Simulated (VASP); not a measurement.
# Si (a cell with a defect) in VASP: a series of runs

Si (a cell with a defect) is run at these levels: PBE+D3(BJ); tasks: single point.

Everything below comes from runs of VASP 6.6.1. Logs are shortened: lines on timing, memory, paths and dates and some standing lists are left out, and cuts for length are marked.

### 1 The cell of the first run

The cell holds a defect, 63 atoms: a = 10.860 Å, b = 10.860 Å, c = 10.860 Å, α = 90.00°, β = 90.00°, γ = 90.00°.

### 2 Single point, PBE+D3(BJ), collinear spin

Contents of INCAR:

```
SYSTEM = Si
PREC = Accurate
ENCUT = 400
EDIFF = 1E-6
ISMEAR = 0
SIGMA = 0.05
LREAL = Auto
LASPH = .True.
NELM = 200
ALGO = Normal
ISIF = 2
LWAVE = .False.
LCHARG = .True.
ISPIN = 2
MAGMOM = 0 0 0 0 0 0 0 0 0 0 0 0 0 0 0 0 0 0 0 0 0 0 0 0 0 0 0 0 0 0 0 0 0 0 0 0 0 0 0 1 0 0 0 0 0 0 0 0 0 0 0 0 0 0 0 0 0 0 0 0 0 0 0
LORBIT = 11
GGA = PE
IVDW = 12
LELF = .True.
LVHAR = .True.
NBANDS = 167
NELECT = 253.0
GGA_COMPAT = .False.
```

Contents of KPOINTS:

```
regular mesh
0
Gamma
  1 1 1
  0 0 0
```

Contents of POSCAR:

```
Si
1.0
   10.8600000000      0.0000000000      0.0000000000
    0.0000000000     10.8600000000      0.0000000000
    0.0000000000      0.0000000000     10.8600000000
Si
63
Direct
    0.4994130012     -0.0000072265     -0.0004333809
    0.6248724381      0.1252006416      0.1249143150
    0.7501341371      0.2506717401     -0.0003867696
    0.8758070771      0.3758799495      0.1240552685
    0.7497553217      0.0001798269      0.2499735742
    0.8747550167      0.1252375839      0.3748666828
    0.0001456016      0.0005590574     -0.0004854486
    0.1254515786      0.1261303835      0.1239697048
    0.2494036352      0.2529781360     -0.0027451731
    0.3745548965      0.3756435010      0.1244003262
    0.4968948926      0.5008741897     -0.0029670803
    0.6238802694      0.6245815008      0.1239346955
    0.7496323658      0.7498767318     -0.0003594568
    0.8748623787      0.8752970388      0.1250026796
    0.2497357838      0.0001868659      0.2500173875
    0.3741345649      0.1262092926      0.3758415792
    0.4994493371      0.2505604477      0.2501505620
    0.6237839362      0.3757649451      0.3759384363
    0.7497015155      0.5001590939      0.2499455443
    0.8756093167      0.6246457354      0.3758021737
    0.4993600689      0.0005188401      0.5002754847
    0.6239238718      0.1260633804      0.6255028216
    0.7495825081      0.2506073454      0.5003409863
    0.8753747183      0.3756235012      0.6252517234
    0.7497598484      0.0001177851      0.7499881337
    0.8756696403      0.1261896851      0.8742819427
    0.0025210558      0.4998090228     -0.0028108017
    0.1252044145      0.6249367712      0.1243702201
    0.2504348076      0.7474905912     -0.0027842567
    0.3742666426      0.8743444529      0.1241253479
    0.0002397003      0.2505684656      0.2496557176
    0.1251183910      0.3755252802      0.3755601849
    0.2497708724      0.5001997067      0.2499586494
    0.3744447734      0.6248778160      0.3754913973
    0.4994742677      0.7497712761      0.2496925706
    0.6247858474      0.8751778085      0.3750073717
    0.0001316552      0.0000220201      0.5002849240
    0.1251923767      0.1257775816      0.6252015241
    0.2504265892      0.2531118497      0.5028247143
    0.3671649414      0.3829701728      0.6327957784
    0.4969660423      0.4997029761      0.5027473527
    0.6242382636      0.6248875125      0.6252780162
    0.7501073805      0.7498676635      0.5004094626
    0.8758279680      0.8743009348      0.6256135631
    0.2497764876      0.0002114302      0.7499641004
    0.3745016770      0.1257855134      0.8745582979
    0.4971092399      0.2529534129      0.7493830845
    0.6242081749      0.3755469170      0.8746780483
    0.7497684328      0.5002051320      0.7499643548
    0.8753421807      0.6249398127      0.8745572610
    0.0001943330      0.7498100958      0.2502012420
    0.1253587408      0.8742241580      0.3759814947
    0.0024994841      0.5008162400      0.5026252442
    0.1324357096      0.6174952234      0.6324856851
    0.2493198215      0.7474381633      0.5027835242
    0.3745110998      0.8746901530      0.6253196805
    0.0025558920      0.2529352809      0.7503624873
    0.1321128552      0.3825120999      0.8676817147
    0.3667945449      0.6174269197      0.8670576843
    0.4969539438      0.7473470661      0.7505037134
    0.6238166127      0.8741814176      0.8744216668
    0.0026929646      0.7473706329      0.7493976102
    0.1251378951      0.8746396563      0.8746924561
```

Potentials or basis: VASP PAW PBE potentials, release 64 (Si).

On the command line:

```bash
cat potpaw_PBE.64/Si/POTCAR > POTCAR
mpirun -np 1 vasp_gam > vasp.out
```

OUTCAR:

```text
SYSTEM = Si
   PREC = Accurate
   ENCUT = 400
   EDIFF = 1E-6
   ISMEAR = 0
   LREAL = Auto
   LASPH = .True.
   NELM = 200
   ISIF = 2
   ISPIN = 2
   LORBIT = 11
   GGA = PE
   IVDW = 12
   NELECT = 253.0
 IVDW          = 12

 ion  position               nearest neighbor table
   1  0.499  1.000  1.000-  30 2.35  61 2.35  46 2.36   2 2.36
   2  0.625  0.125  0.125-   5 2.35   1 2.36  17 2.36   3 2.36
   3  0.750  0.251  1.000-   4 2.35  26 2.35  48 2.36   2 2.36
   4  0.876  0.376  0.124-   3 2.35  31 2.35  19 2.36  27 2.37
   5  0.750  0.000  0.250-   6 2.35  14 2.35   2 2.35  36 2.35
   6  0.875  0.125  0.375-   5 2.35  37 2.36  23 2.36  31 2.36
[... 43 lines left out ...]
  50  0.875  0.625  0.875-  49 2.35  27 2.35  62 2.35  13 2.36
  51  0.000  0.750  0.250-  20 2.35  52 2.35  28 2.36  14 2.36
  52  0.125  0.874  0.376-  37 2.35  51 2.35  15 2.36  55 2.37
  53  0.002  0.501  0.503-  24 2.35  32 2.35  54 2.36  20 2.37
  54  0.132  0.617  0.632-  53 2.36  62 2.36  55 2.36
  55  0.249  0.747  0.503-  34 2.35  56 2.35  54 2.36  52 2.37
  56  0.375  0.875  0.625-  45 2.35  60 2.35  55 2.35  21 2.36
  57  0.003  0.253  0.750-  38 2.35  24 2.35  58 2.36  26 2.37
  58  0.132  0.383  0.868-  27 2.36   9 2.36  57 2.36
  59  0.367  0.617  0.867-  29 2.36  11 2.36  60 2.36
  60  0.497  0.747  0.751-  42 2.35  56 2.35  59 2.36  61 2.37
  61  0.624  0.874  0.874-  13 2.35   1 2.35  25 2.36  60 2.37
  62  0.003  0.747  0.749-  50 2.35  63 2.35  54 2.36  44 2.37
  63  0.125  0.875  0.875-  45 2.35  29 2.35  62 2.35   7 2.36

  LATTYP: Found a simple cubic cell.
 ALAT       =    10.8600000000

  Lattice vectors:

 A1 = (  10.8600000000,   0.0000000000,   0.0000000000)
 A2 = (   0.0000000000,  10.8600000000,   0.0000000000)
 A3 = (   0.0000000000,   0.0000000000,  10.8600000000)

Analysis of symmetry for initial positions (statically):
=====================================================================
 Subroutine PRICEL returns:
 Original cell was already a primitive cell.

 Routine SETGRP: Setting up the symmetry group for a
 simple cubic supercell.

 Subroutine GETGRP returns: Found  1 space group operations
 (whereof  1 operations were pure point group operations)
 out of a pool of 48 trial point group operations.

The static configuration has the point symmetry C_1 .

Analysis of symmetry for dynamics (positions and initial velocities):
=====================================================================
 Subroutine PRICEL returns:
 Original cell was already a primitive cell.

 Routine SETGRP: Setting up the symmetry group for a
 simple cubic supercell.

 Subroutine GETGRP returns: Found  1 space group operations
 (whereof  1 operations were pure point group operations)
 out of a pool of 48 trial point group operations.

The dynamic configuration has the point symmetry C_1 .

Analysis of structural, dynamic, and magnetic symmetry:
=====================================================================
 Subroutine PRICEL returns:
 Original cell was already a primitive cell.

 Routine SETGRP: Setting up the symmetry group for a
 simple cubic supercell.

 Subroutine GETGRP returns: Found  1 space group operations
 (whereof  1 operations were pure point group operations)
 out of a pool of 48 trial point group operations.

The overall configuration has the point symmetry C_1 .

 Subroutine INISYM returns: Found  1 space group operations
 (whereof  1 operations are pure point group operations),
 and found     1 'primitive' translations

----------------------------------------------------------------------------------------

                                     Primitive cell

  volume of cell :    1280.8241

[... 180 lines left out ...]
   ISPIN  =      2    spin polarized calculation?
   LNONCOLLINEAR =      F non collinear calculations
   LSORBIT =      F    spin-orbit coupling
   LASPH  =      T    aspherical Exc in radial PAW
   ENCUT  =  400.0 eV  29.40 Ry    5.42 a.u.  17.71 17.71 17.71*2*pi/ulx,y,z
   NELM   =    200;   NELMIN=  2; NELMDL= -5     # of ELM steps
[... 42 lines left out ...]
  free energy    TOTEN  =      -325.79158304 eV

  energy without entropy =     -325.79111580  energy(sigma->0) =     -325.79134942

 E-fermi :   6.2998     XC(G=0):  -9.3505

 val. band max:        6.1859444889   @ k =   0.0000   0.0000   0.0000
 cond. band min:       6.4110254460   @ k =   0.0000   0.0000   0.0000
 fundamental gap:      0.2250809571
 Fermi energy:         6.2998071592

 spin component 1

 k-point     1 :       0.0000    0.0000    0.0000
  band No.  band energies     occupation
      1      -6.2271      1.00000
      2      -5.1826      1.00000
      3      -5.1825      1.00000
      4      -5.1580      1.00000
      5      -5.1575      1.00000
      6      -5.1572      1.00000
[... 130 lines left out ...]
    137       6.9012      0.00000
    138       6.9142      0.00000
 Fermi energy:         6.2998071592

 spin component 2

 k-point     1 :       0.0000    0.0000    0.0000
  band No.  band energies     occupation
      1      -6.1950      1.00000
      2      -5.1504      1.00000
      3      -5.1503      1.00000
      4      -5.1277      1.00000
      5      -5.1273      1.00000
      6      -5.1271      1.00000
[... 130 lines left out ...]
    137       6.9471      0.00000
    138       6.9856      0.00000
 [bands above 138 left out]

------------------------ aborting loop because EDIFF is reached ----------------------------------------

 Edisp (eV)  -19.96561

 E6    (eV) :   -11.6886

 E8    (eV) :    -8.2770

  FORCE on cell =-STRESS in cart. coord.  units (eV):
  Direction    XX          YY          ZZ          XY          YZ          ZX
  --------------------------------------------------------------------------------------
  -------------------------------------------------------------------------------------
  Total       5.52916     5.53380     5.54862    -0.00314    -0.01875    -0.01015
  in kB       6.91641     6.92221     6.94074    -0.00392    -0.02345    -0.01270
  external pressure =        6.93 kB  Pullay stress =        0.00 kB

 VOLUME and BASIS-vectors are now :
 -----------------------------------------------------------------------------
  energy-cutoff  :      400.00
  volume of cell :     1280.82
      direct lattice vectors                 reciprocal lattice vectors
    10.860000000  0.000000000  0.000000000     0.092081031  0.000000000  0.000000000
     0.000000000 10.860000000  0.000000000     0.000000000  0.092081031  0.000000000
     0.000000000  0.000000000 10.860000000     0.000000000  0.000000000  0.092081031

 POSITION                                       TOTAL-FORCE (eV/Angst)
 -----------------------------------------------------------------------------------
      5.42363     10.85992     10.85529        -0.000457      0.001115     -0.000379
      6.78611      1.35968      1.35657        -0.001188      0.001334     -0.000814
      8.14646      2.72230     10.85580        -0.003243     -0.000336     -0.001171
      9.51126      4.08206      1.34724        -0.003293      0.001322      0.003132
      8.14234      0.00195      2.71471         0.000538     -0.000527      0.000064
      9.49984      1.36008      4.07105         0.002003      0.001317      0.002363
[... 55 lines left out ...]
      0.02925      8.11645      8.13846        -0.000797      0.002087     -0.000213
      1.35900      9.49859      9.49916        -0.002003     -0.000713      0.000245
 -----------------------------------------------------------------------------------
    total drift:                               -0.006109      0.005440     -0.002010

  FREE ENERGIE OF THE ION-ELECTRON SYSTEM (eV)
  ---------------------------------------------------
  free  energy   TOTEN  =      -345.7571925013 eV

  energy  without entropy=     -345.7567252668  energy(sigma->0) =     -345.75695888

 total charge

# of ion       s       p       d       tot
------------------------------------------
    1        0.738   0.961   0.000   1.700
    2        0.740   0.958   0.000   1.698
    3        0.738   0.961   0.000   1.700
    4        0.744   0.950   0.000   1.694
    5        0.739   0.961   0.000   1.700
    6        0.740   0.958   0.000   1.698
[... 55 lines left out ...]
   62        0.740   0.951   0.000   1.691
   63        0.740   0.962   0.000   1.702
--------------------------------------------------
tot         46.872  59.831   0.000 106.704

 magnetization (x)

# of ion       s       p       d       tot
------------------------------------------
    1       -0.000   0.004   0.000   0.004
    2        0.000   0.003   0.000   0.003
    3       -0.000   0.004   0.000   0.004
    4        0.002   0.013   0.000   0.015
    5       -0.000  -0.001   0.000  -0.001
    6        0.000   0.003   0.000   0.003
[... 55 lines left out ...]
   62        0.001   0.015   0.000   0.016
   63        0.001   0.001   0.000   0.002
--------------------------------------------------
tot          0.239   0.896   0.000   1.136
```

It took 8 min on 1 thread of Intel Xeon Platinum 8259CL at 2.50GHz (Skylake/Cascade Lake), shared host; peak memory 1 GiB.

What came out:

```yaml
Free_energy: -345.7572 eV
Largest_force: 0.016 eV/Å
Net_moment: 3.00 μB per cell
Site_moments: Si +0.00, +0.01, -0.00, +0.02, +0.16 μB
Valence_electrons_inside_the_program's_atomic_spheres: Si 1.70, 1.69, 1.65
Dispersion_energy_per_atom: -0.317 eV
```

Forces in eV/Å, atoms in the order of the input:
```
Si   0.000  0.001  0.000
Si  -0.001  0.001 -0.001
Si  -0.003  0.000 -0.001
Si  -0.003  0.001  0.003
Si   0.001 -0.001  0.000
Si   0.002  0.001  0.002
Si   0.000 -0.003  0.000
Si   0.002 -0.002  0.003
Si  -0.001 -0.002  0.001
Si   0.002 -0.004  0.000
Si   0.000 -0.001 -0.002
Si  -0.001  0.000  0.001
Si   0.001  0.000 -0.002
Si   0.001 -0.002 -0.002
Si  -0.001 -0.001  0.000
Si   0.001  0.000  0.000
Si  -0.001  0.001 -0.001
Si   0.003  0.001 -0.002
Si   0.000 -0.001  0.000
Si   0.000 -0.001 -0.001
Si   0.001 -0.003  0.000
Si   0.000  0.001  0.001
Si   0.001  0.000  0.000
Si   0.001 -0.003 -0.002
Si   0.000  0.000  0.001
Si  -0.002 -0.002 -0.002
Si  -0.001 -0.001  0.003
Si  -0.004  0.002 -0.002
Si   0.000  0.000 -0.002
Si   0.000 -0.001  0.000
Si   0.000  0.001  0.002
Si  -0.002 -0.001  0.000
Si   0.000 -0.001  0.000
Si   0.002  0.003  0.002
Si  -0.001  0.001  0.002
Si   0.000 -0.001  0.001
Si   0.001  0.001  0.001
Si  -0.003  0.002 -0.001
Si  -0.001  0.000  0.000
Si   0.008 -0.006 -0.007
Si  -0.001 -0.001  0.002
Si  -0.002  0.002 -0.002
Si  -0.003  0.001  0.000
Si  -0.001  0.000  0.001
Si   0.000 -0.001  0.000
Si   0.002  0.001  0.003
Si  -0.001  0.001 -0.001
Si   0.000 -0.002  0.001
Si   0.000 -0.001  0.000
Si   0.001  0.002  0.002
Si   0.000  0.001 -0.002
Si   0.002  0.002 -0.003
Si   0.000 -0.001  0.000
Si  -0.004  0.007 -0.005
Si  -0.001  0.000  0.000
Si   0.001 -0.002 -0.002
Si  -0.002 -0.001  0.003
Si  -0.002 -0.002  0.000
Si   0.010  0.009  0.008
Si  -0.001  0.000  0.001
Si   0.001  0.002 -0.002
Si  -0.001  0.002  0.000
Si  -0.002 -0.001  0.000
```

Caveat: the k points lie up to 0.58 Å⁻¹ apart; the cell carries a net charge on a neutralising background, which shifts energy and pressure; the cell is charged against a uniform background, so pressure and absolute levels hang on convention.

(Part 1 of 2 ends here.)
